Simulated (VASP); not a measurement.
VASP runs on Co$_{2}$LuGe$_{2}$ (space group I4/mmm) share one base input (PBE GGA, plane waves, VASP's PBE PAW potentials (set 64)) and change the settings named in each case.

**POSCAR**
```
Lu(CoGe)2
1
   -1.9406900000     1.9406900000     4.9740850000
    1.9406900000    -1.9406900000     4.9740850000
    1.9406900000     1.9406900000    -4.9740850000
Lu Co Ge
1 2 2
Direct
  0.0000000000   0.0000000000   0.0000000000
  0.7500000000   0.2500000000   0.5000000000
  0.2500000000   0.7500000000   0.5000000000
  0.3739400000   0.3739400000   0.0000000000
  0.6260600000   0.6260600000   0.0000000000
```

**INCAR**
```
SYSTEM = Lu(CoGe)2
PREC = Accurate
ENCUT = 400
EDIFF = 1E-6
NELM = 100
ALGO = Normal
LREAL = .FALSE.
LASPH = .TRUE.
ISMEAR = 1
SIGMA = 0.1
GGA = PE
LMAXMIX = 6
LWAVE = .FALSE.
LCHARG = .FALSE.
ISIF = 2
```

KPOINTS:
```
Automatic mesh
0
Gamma
10 10 10
0 0 0
```

POTCAR, in this order: Lu_3 Co Ge_d (PBE.64 set). Program: vasp_std.

```
change                                                                        E(σ→0) (eV/atom)  pressure (GPa)  largest force (eV/Å)  −TS (eV)
----------------------------------------------------------------------------  ----------------  --------------  --------------------  --------
base run                                                                               -6.0792            4.09                 0.219   -0.0013
LDAU = .TRUE., LDAUJ = 0 0 0, LDAUL = -1 2 -1, LDAUTYPE = 2, LDAUU = 0 1.0 0           -5.7174            3.25                 0.127   -0.0002
LDAU = .TRUE., LDAUJ = 0 0 0, LDAUL = -1 2 -1, LDAUTYPE = 2, LDAUU = 0 2.0 0           -5.3618            2.39                 0.022   -0.0003
LDAU = .TRUE., LDAUJ = 0 0 0, LDAUL = -1 2 -1, LDAUTYPE = 2, LDAUU = 0 3.0 0           -5.0133            1.61                 0.098   -0.0003
LDAU = .TRUE., LDAUJ = 0 0 0, LDAUL = -1 2 -1, LDAUTYPE = 2, LDAUU = 0 4.0 0           -4.6728            0.91                 0.231   -0.0003
LDAU = .TRUE., LDAUJ = 0 0 0, LDAUL = -1 2 -1, LDAUTYPE = 2, LDAUU = 0 5.0 0           -4.3421            0.35                 0.359   -0.0002
LDAU = .TRUE., LDAUJ = 0 0 0, LDAUL = -1 2 -1, LDAUTYPE = 2, LDAUU = 0 6.0 0           -4.0239           -0.02                 0.463   -0.0006
```
 Energies of different potentials or functionals have different zeros.

Left out are runs that ran out of time, are held back, or changed the cell or the kind of run, fixed moments of cells without a moment, rows past the twelfth, gaps on odd meshes, pressures of charged cells and columns that move by less than the noise.

The structure comes from a computed database's Co2LuGe2 entry (I4/mmm); how it stands against other phases isn't given here. The cell was not relaxed at this level, forces remain on its atoms. The run is not spin-polarised, so no magnetic state was tried. The electron count is odd and the run is not spin-polarised, which forces a metal.
